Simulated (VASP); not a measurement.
These are PBEsol GGA, VASP's PBE PAW potentials (set 64) (plane waves; VASP) values and carry that method's errors.

Gaps are without spin-orbit coupling.

Task: Order these relaxed crystals by band gap, smallest first: BP, F-43m (216); Li2HfN2, P-3m1 (164); NaCl, Fm-3m (225); ZnCl2, I-42d (122).

Result: BP, F-43m (216) (1.11 eV), Li2HfN2, P-3m1 (164) (1.85 eV), ZnCl2, I-42d (122) (4.04 eV), NaCl, Fm-3m (225) (5.03 eV)
